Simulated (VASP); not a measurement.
# MnF2 with LDA + U: from relaxation to properties, part 8 of 14

Aim: relax MnF2 with LDA + U, compute its properties on that cell and hold them against experiment. The start is a cell from a database of measured crystal structures.

VASP 6.6.1, plane waves and PAW; the level of theory is named at each step.

Still holding for the runs below: The magnetic order is the lowest of the few collinear ones that converged above; longer or canted patterns were not tried.

So far, gap on the k-mesh (eV): step 2 (magnetic order: ferromagnetic) 2.42; step 3 (magnetic order: antiferromagnetic within the cell) 3.45; step 6 (magnetic order: antiferromagnetic, q = (1/2, 1/2, 0)) 3.13; step 8 (relaxing cell and atoms (LDA + U)) 3.46; step 9 (second relaxation) 3.46. The relaxed cell has a = 4.802, c = 3.256 Å (conventional setting).

## Step 10: Density, ELF and potential (LDA + U)

Level of this step: LDA, DFT+U (Mn d 5 eV), spin-polarised from an antiferromagnetic start; plane waves and PAW (Mn_pv, F) (VASP).

The relaxed cell gets a fresh self-consistent run, on a basis set for its own volume, to fix the density and to check the remaining stress.

The input, INCAR:

```
SYSTEM = MnF2
PREC = Accurate
ENCUT = 520
EDIFF = 1E-06
NELM = 100
ISMEAR = 0
SIGMA = 0.05
LREAL = .FALSE.
ALGO = Normal
GGA = CA
NBANDS = 36
ISPIN = 2
MAGMOM = 4.66 -4.66 -0.02 0.02 -0.02 0.02
LDAU = .TRUE.
LDAUTYPE = 2
LDAUL = 2 -1
LDAUU = 5 0
LDAUJ = 0 0
LDAUPRINT = 1
LASPH = .TRUE.
LMAXMIX = 4
LORBIT = 11
LWAVE = .FALSE.
LCHARG = .TRUE.
ISIF = 2
LELF = .TRUE.
LVHAR = .TRUE.
```

The input, POSCAR:

```
MnF2
1.0
    4.8023731950      0.0000000000      0.0000000000
    0.0000000000      4.8023731950      0.0000000000
    0.0000000000      0.0000000000      3.2560256651
Mn F
2 4
Direct
    0.0000000000      0.0000000000      0.0000000000
    0.5000000000      0.5000000000      0.5000000000
    0.3044539240      0.3044539240      0.0000000000
    0.1955460760      0.8044539240      0.5000000000
    0.6955460760      0.6955460760      0.0000000000
    0.8044539240      0.1955460760      0.5000000000
```

The input, KPOINTS:

```
Automatic mesh
0
Gamma
5 5 7
0 0 0
```

Potentials, in the order of the species: Mn_pv and F (LDA family, release 64).

The run is started by

```sh
> mpirun -np 8 vasp_std
```

Output:

```text
[banner, memory and clock lines left out]
running    8 mpi-ranks, on    1 nodes
 distrk:  each k-point on    8 cores,    1 groups
 distr:  one band on    1 cores,    8 groups

 POSCAR found type information on POSCAR MnF
 POSCAR found :  2 types and       6 ions
 [... a notice as in an earlier step ...]

 LDA part: xc-table for (Slater(with rela. corr.)+CA(PZ))
 , standard interpolation
|                                                                             |
|           W    W    AA    RRRRR   N    N  II  N    N   GGGG   !!!           |
|           W    W   A  A   R    R  NN   N  II  NN   N  G    G  !!!           |
|           W    W  A    A  R    R  N N  N  II  N N  N  G       !!!           |
|           W WW W  AAAAAA  RRRRR   N  N N  II  N  N N  G  GGG   !            |
|           WW  WW  A    A  R   R   N   NN  II  N   NN  G    G                |
|           W    W  A    A  R    R  N    N  II  N    N   GGGG   !!!           |
|                                                                             |
|     The number of bands has been changed from the values supplied in        |
|     The orbitals not found in the WAVECAR file will be initialized with     |
|     random numbers, which is usually adequate. For correlated               |
|     calculations, however, you should redo the groundstate calculation.     |
|     I found NBANDS = 36. Now, NBANDS = 40.                                  |
|                                                                             |

 POSCAR, INCAR and KPOINTS ok, starting setup
 FFT: planning ... GRIDC
 FFT: planning ... GRID_SOFT
 FFT: planning ... GRID
 WAVECAR not read
 entering main loop
       N       E                     dE             d eps       ncg     rms          rms(c)
DAV:   1     0.686906162441E+03    0.68691E+03   -0.29983E+04  3896   0.154E+03
DAV:   2     0.207712248286E+02   -0.66613E+03   -0.62500E+03  3984   0.471E+02
DAV:   3    -0.385988111236E+02   -0.59370E+02   -0.58700E+02  4424   0.154E+02
DAV:   4    -0.395572049875E+02   -0.95839E+00   -0.95764E+00  4192   0.214E+01
DAV:   5    -0.395688492748E+02   -0.11644E-01   -0.11644E-01  4328   0.235E+00    0.224E+01
DAV:   6    -0.386106366087E+02    0.95821E+00   -0.14245E+01  4528   0.315E+01    0.176E+01
DAV:   7    -0.394312720942E+02   -0.82064E+00   -0.17967E+00  3920   0.137E+01    0.106E+01
DAV:   8    -0.384795798560E+02    0.95169E+00   -0.60585E-01  4696   0.853E+00    0.679E+00
DAV:   9    -0.398028814076E+02   -0.13233E+01   -0.15166E-01  4304   0.543E+00    0.765E-01
DAV:  10    -0.398021296832E+02    0.75172E-03   -0.47484E-02  3992   0.148E+00    0.304E-01
DAV:  11    -0.398036059807E+02   -0.14763E-02   -0.14942E-03  4344   0.289E-01    0.166E-01
DAV:  12    -0.398034383910E+02    0.16759E-03   -0.50553E-04  4208   0.178E-01    0.105E-01
DAV:  13    -0.398034672851E+02   -0.28894E-04   -0.11565E-04  4328   0.889E-02    0.456E-02
DAV:  14    -0.398034603884E+02    0.68967E-05   -0.14513E-05  4184   0.298E-02    0.421E-02
DAV:  15    -0.398034590701E+02    0.13183E-05   -0.60802E-06  4168   0.205E-02    0.917E-03
DAV:  16    -0.398034593903E+02   -0.32017E-06   -0.79779E-07  2216   0.807E-03
   1 F= -.39803459E+02 E0= -.39803459E+02  d E =-.286015E-31  mag=     0.0000
```

Elapsed: 19 s, on 8 MPI ranks of Intel Xeon 6975P-C (Granite Rapids), shared host; peak memory 0.97 GiB; 2.3 min of CPU time.

Parts of OUTCAR (step 10):

```text
   k-points           NKPTS =     24   k-points in BZ     NKDIM =     24   number of bands    NBANDS=     40

   ENCUT  =  520.0 eV  38.22 Ry    6.18 a.u.   8.93  8.93  6.05*2*pi/ulx,y,z

   NELECT =      54.0000    total number of electrons

atom =   1  type =  1  l = 2

 onsite density matrix

spin component  1

  0.9740  0.0000 -0.0218  0.0000  0.0000
  0.0000  0.9673  0.0000 -0.0190  0.0000
 -0.0218  0.0000  0.9611  0.0000  0.0000
  0.0000 -0.0190  0.0000  0.9673  0.0000
  0.0000  0.0000  0.0000  0.0000  0.9484

spin component  2

  0.0503  0.0000 -0.0277  0.0000 -0.0000
  0.0000  0.0411  0.0000 -0.0231  0.0000
 -0.0277  0.0000  0.0352  0.0000 -0.0000
  0.0000 -0.0231  0.0000  0.0411  0.0000
 -0.0000  0.0000 -0.0000  0.0000  0.0156

 occupancies and eigenvectors

  o =  0.0140  v =  0.0000  0.0000  0.0000  0.0000  0.0000 -0.6066 -0.0000 -0.7950  0.0000 -0.0000      0.0000  0.0000  0.0000  0.0000  0.0000  0.0000  0.0000  0.0000  0.0000  0.0000
  o =  0.0156  v =  0.0000  0.0000  0.0000  0.0000  0.0000 -0.0000  0.0000 -0.0000  0.0000  1.0000      0.0000  0.0000  0.0000  0.0000  0.0000  0.0000  0.0000  0.0000  0.0000  0.0000
  o =  0.0180  v =  0.0000  0.0000  0.0000  0.0000  0.0000  0.0000 -0.7071  0.0000 -0.7071  0.0000      0.0000  0.0000  0.0000  0.0000  0.0000  0.0000  0.0000  0.0000  0.0000  0.0000
  o =  0.0641  v =  0.0000  0.0000  0.0000  0.0000  0.0000  0.0000  0.7071  0.0000 -0.7071 -0.0000      0.0000  0.0000  0.0000  0.0000  0.0000  0.0000  0.0000  0.0000  0.0000  0.0000
  o =  0.0714  v =  0.0000  0.0000  0.0000  0.0000  0.0000 -0.7950 -0.0000  0.6066  0.0000 -0.0000      0.0000  0.0000  0.0000  0.0000  0.0000  0.0000  0.0000  0.0000  0.0000  0.0000
  o =  0.9449  v = -0.5980  0.0000 -0.8015  0.0000  0.0000  0.0000  0.0000  0.0000  0.0000  0.0000      0.0000  0.0000  0.0000  0.0000  0.0000  0.0000  0.0000  0.0000  0.0000  0.0000
  o =  0.9484  v =  0.0000  0.7071  0.0000  0.7071  0.0000  0.0000  0.0000  0.0000  0.0000  0.0000      0.0000  0.0000  0.0000  0.0000  0.0000  0.0000  0.0000  0.0000  0.0000  0.0000
  o =  0.9484  v =  0.0000  0.0000 -0.0000  0.0000 -1.0000  0.0000  0.0000  0.0000  0.0000  0.0000      0.0000  0.0000  0.0000  0.0000  0.0000  0.0000  0.0000  0.0000  0.0000  0.0000
  o =  0.9863  v =  0.0000  0.7071  0.0000 -0.7071  0.0000  0.0000  0.0000  0.0000  0.0000  0.0000      0.0000  0.0000  0.0000  0.0000  0.0000  0.0000  0.0000  0.0000  0.0000  0.0000
  o =  0.9902  v = -0.8015  0.0000  0.5980  0.0000 -0.0000  0.0000  0.0000  0.0000  0.0000  0.0000      0.0000  0.0000  0.0000  0.0000  0.0000  0.0000  0.0000  0.0000  0.0000  0.0000

atom =   2  type =  1  l = 2

 onsite density matrix

spin component  1

  0.0503  0.0000  0.0277  0.0000  0.0000
  0.0000  0.0411  0.0000  0.0231  0.0000
  0.0277  0.0000  0.0352  0.0000 -0.0000
  0.0000  0.0231  0.0000  0.0411  0.0000
  0.0000  0.0000 -0.0000  0.0000  0.0156

spin component  2

  0.9740  0.0000  0.0218  0.0000 -0.0000
  0.0000  0.9673  0.0000  0.0190  0.0000
  0.0218  0.0000  0.9611  0.0000 -0.0000
  0.0000  0.0190  0.0000  0.9673  0.0000
 -0.0000  0.0000 -0.0000  0.0000  0.9484

 occupancies and eigenvectors

  o =  0.0140  v = -0.6066 -0.0000  0.7950  0.0000  0.0000  0.0000  0.0000  0.0000  0.0000  0.0000      0.0000  0.0000  0.0000  0.0000  0.0000  0.0000  0.0000  0.0000  0.0000  0.0000
  o =  0.0156  v = -0.0000  0.0000  0.0000  0.0000 -1.0000  0.0000  0.0000  0.0000  0.0000  0.0000      0.0000  0.0000  0.0000  0.0000  0.0000  0.0000  0.0000  0.0000  0.0000  0.0000
  o =  0.0180  v =  0.0000  0.7071  0.0000 -0.7071  0.0000  0.0000  0.0000  0.0000  0.0000  0.0000      0.0000  0.0000  0.0000  0.0000  0.0000  0.0000  0.0000  0.0000  0.0000  0.0000
  o =  0.0641  v =  0.0000  0.7071  0.0000  0.7071  0.0000  0.0000  0.0000  0.0000  0.0000  0.0000      0.0000  0.0000  0.0000  0.0000  0.0000  0.0000  0.0000  0.0000  0.0000  0.0000
  o =  0.0714  v = -0.7950 -0.0000 -0.6066  0.0000  0.0000  0.0000  0.0000  0.0000  0.0000  0.0000      0.0000  0.0000  0.0000  0.0000  0.0000  0.0000  0.0000  0.0000  0.0000  0.0000
  o =  0.9449  v =  0.0000  0.0000  0.0000  0.0000  0.0000 -0.5980  0.0000  0.8015  0.0000  0.0000      0.0000  0.0000  0.0000  0.0000  0.0000  0.0000  0.0000  0.0000  0.0000  0.0000
  o =  0.9484  v =  0.0000  0.0000  0.0000  0.0000  0.0000  0.0000 -0.7071  0.0000  0.7071  0.0000      0.0000  0.0000  0.0000  0.0000  0.0000  0.0000  0.0000  0.0000  0.0000  0.0000
  o =  0.9484  v =  0.0000  0.0000  0.0000  0.0000  0.0000 -0.0000 -0.0000  0.0000  0.0000 -1.0000      0.0000  0.0000  0.0000  0.0000  0.0000  0.0000  0.0000  0.0000  0.0000  0.0000
  o =  0.9863  v =  0.0000  0.0000  0.0000  0.0000  0.0000  0.0000 -0.7071  0.0000 -0.7071  0.0000      0.0000  0.0000  0.0000  0.0000  0.0000  0.0000  0.0000  0.0000  0.0000  0.0000
  o =  0.9902  v =  0.0000  0.0000  0.0000  0.0000  0.0000 -0.8015  0.0000 -0.5980  0.0000  0.0000      0.0000  0.0000  0.0000  0.0000  0.0000  0.0000  0.0000  0.0000  0.0000  0.0000

 E-fermi :   1.8542

 spin component 1
 k-point     1 :       0.0000    0.0000    0.0000
  band No.  band energies     occupation
    ...
     23      -0.5979      1.00000
     24      -0.3967      1.00000
     25      -0.0860      1.00000
     26       0.9771      1.00000
     27       1.4073      1.00000
     28       4.9087      0.00000
     29       7.0337      0.00000
     30       7.7451      0.00000
     31       7.8034      0.00000
     32       8.6570      0.00000
    ...

 k-point     2 :       0.2000    0.0000    0.0000
  band No.  band energies     occupation
    ...
     23      -0.5614      1.00000
     24      -0.3705      1.00000
     25      -0.0492      1.00000
     26       1.1061      1.00000
     27       1.4228      1.00000
     28       5.3814      0.00000
     29       7.0615      0.00000
     30       7.7353      0.00000
     31       7.7875      0.00000
     32       8.5886      0.00000
    ...

  Total        0.0053265      0.0053265     -0.0205528      0.0000000      0.0000000      0.0000000
  in kB        0.1136451      0.1136451     -0.4385123      0.0000000      0.0000000      0.0000000
  external PRESSURE =      -0.0704074 kB  Pullay stress =       0.0000000 kB

 POSITION                                       TOTAL-FORCE (eV/Angst)
 -----------------------------------------------------------------------------------
      0.00000      0.00000      0.00000         0.000000      0.000000      0.000000
      2.40119      2.40119      1.62801         0.000000      0.000000      0.000000
      1.46210      1.46210      0.00000        -0.002529     -0.002529     -0.000000
      0.93909      3.86329      1.62801         0.002529     -0.002529      0.000000
      3.34027      3.34027      0.00000         0.002529      0.002529      0.000000
      3.86329      0.93909      1.62801        -0.002529      0.002529      0.000000
 -----------------------------------------------------------------------------------
    total drift:                                0.000000      0.000000      0.000000

  FREE ENERGIE OF THE ION-ELECTRON SYSTEM (eV)
  ---------------------------------------------------
  free  energy   TOTEN  =       -39.8034593903 eV

  energy  without entropy=      -39.8034593903  energy(sigma->0) =      -39.80345939

 magnetization (x)
# of ion       s       p       d       tot
------------------------------------------
    1        0.015   0.014   4.625   4.654
    2       -0.015  -0.014  -4.625  -4.654
    3       -0.002  -0.017   0.000  -0.019
    4        0.002   0.017   0.000   0.019
    5       -0.002  -0.017   0.000  -0.019
    6        0.002   0.017   0.000   0.019
--------------------------------------------------
tot         -0.000   0.000  -0.000  -0.000

[... 6 parts as in an earlier step ...]

[... 12 further parts left out ...]
```

With spin, VASP writes an ELF for each channel.

Numbers from this step:

```yaml
bands: 40
fermi_energy: 1.854 eV
pressure: -0.007041 GPa
gap_on_the_k_mesh: 3.461 eV
```

Valence electrons inside each PAW sphere by angular momentum. Sphere charges, by row:

| atom | s (e) | p (e) | d (e) | tot (e) |
| --- | --- | --- | --- | --- |
| Mn1 | 0.181 | 6.168 | 4.981 | 11.33 |
| Mn2 | 0.181 | 6.168 | 4.981 | 11.33 |
| F3 | 1.725 | 4.361 | 0 | 6.086 |
| F4 | 1.725 | 4.361 | 0 | 6.086 |
| F5 | 1.725 | 4.361 | 0 | 6.086 |
| F6 | 1.725 | 4.361 | 0 | 6.086 |

Spin density in the ab plane at fractional z = 0.000, with atoms of Mn and F within 0.2 Å of it.

Values in e/Å³, 14 rows by 14 columns, each cell a mean:
```
 5.1  2.5  0.5  0.1  0.0  0.0  0.0  0.0  0.0  0.0  0.0  0.2  1.1  3.8
 1.5  0.7  0.2  0.1  0.0  0.0  0.0  0.0  0.0  0.0  0.0  0.1  0.3  1.1
 0.2  0.2  0.1  0.0  0.0  0.0  0.0  0.0  0.0  0.0  0.0  0.0  0.1  0.2
 0.0  0.0  0.0  0.0  0.0  0.0  0.0  0.0  0.0  0.0  0.0  0.0  0.0  0.0
 0.0  0.0  0.0  0.0  0.0  0.0  0.0  0.0  0.0 -0.1  0.0  0.0  0.0  0.0
 0.0  0.0  0.0  0.0  0.0  0.0  0.0  0.0  0.0  0.0  0.0  0.0  0.0  0.0
 0.0  0.0  0.0  0.0  0.0  0.0  0.0  0.0  0.0  0.0  0.0  0.0  0.0  0.0
 0.0  0.0  0.0  0.0  0.0  0.0  0.0  0.0  0.0  0.0  0.0  0.0  0.0  0.0
 0.0  0.0  0.0  0.0 -0.1  0.0  0.0  0.0  0.0  0.0  0.0  0.0  0.0  0.0
 0.0  0.0  0.0  0.0  0.0 -0.1  0.0  0.0  0.0  0.0  0.0  0.0  0.0  0.0
 0.1  0.1  0.0  0.0  0.0  0.0  0.0  0.0  0.0  0.0  0.0  0.0  0.1  0.1
 0.7  0.3  0.1  0.0  0.0  0.0  0.0  0.0  0.0  0.0  0.0  0.1  0.2  0.5
 3.3  1.6  0.3  0.1  0.0  0.0  0.0  0.0  0.0  0.0  0.0  0.2  0.7  2.5
 6.8  3.3  0.7  0.1  0.0  0.0  0.0  0.0  0.0  0.0  0.0  0.2  1.5  5.1
```
Columns run along a (4.8 Å), rows up along b (4.8 Å). Atoms in or near the plane, at fractional coordinates: Mn at (0.00, 0.00), F at (0.30, 0.30), F at (0.70, 0.70).

Valence density in the ab plane at fractional z = 0.000, with atoms of Mn and F within 0.2 Å of it. It is the smooth field of the valence electrons, not physical close to the nuclei.

Ten steps, logarithmic in the rise over the least value, from '_' (0 e/Å³) to '@' (16 e/Å³), each cell a mean:
```
@@%%==..__________....::**%%
**++::__________::----::==**
::::..________::==****==::::
______________--**%%%%**--..
____________..--**%%%%**--..
______________::==****==::__
______..::......::----::____
____::==++==::..__..________
__..==##%%##==..____________
__::==%%@@%%++::____________
..::==**%%##==..__________..
++----======::________..::==
%%##--::::..__________::++%%
@@%%++..______________::**@@
```
Columns run along a (4.8 Å), rows up along b (4.8 Å). Atoms in or near the plane, at fractional coordinates: Mn at (0.00, 0.00), F at (0.30, 0.30), F at (0.70, 0.70).

ELF of up spins in the ab plane at fractional z = 0.000, with atoms of Mn and F within 0.2 Å of it. It is the smooth field of the valence electrons, not physical close to the nuclei.

Ten even steps from '_' (0.01) to '@' (0.81), each cell a mean:
```
__::::__________..::....--..
--::..________--**##**::..--
....________..**@@@@@@##::..
____________::##@@%%%%@@**..
____________..**@@%%%%@@##::
______________--%%@@@@@@**..
____::==++--....--**##**--__
__::**@@@@%%==..__..::..____
__==@@@@@@@@%%--____________
__==@@@@**@@@@++____________
__..**@@@@@@@@==____________
::..::**@@@@**::________..::
::--....====::________..::::
__::::________________..--__
```
Columns run along a (4.8 Å), rows up along b (4.8 Å). Atoms in or near the plane, at fractional coordinates: Mn at (0.00, 0.00), F at (0.30, 0.30), F at (0.70, 0.70).

In this run the pressure is -0.01 GPa, small enough to go on.

(Part 8 of 14 ends here.)

[Lines on the potential files, build, host, timing and source positions are cut from VASP's logs without a mark.]

[Logs are printed without paths, hosts, clocks, repeated set-up lines and the standing remarks that a program may print on its own settings, such as how far it seeks lower states.]

[Hosts, paths, dates, database ids (printed as entryN), source tags and the programs' standing remarks are cut or masked in the printed files.]

[A measured line is paired with the nearest computed mode of its activity, which favours agreement.]

[In band tables of VASP the shares of atoms and orbitals are scaled to a sum of 1 inside the atoms' spheres.]
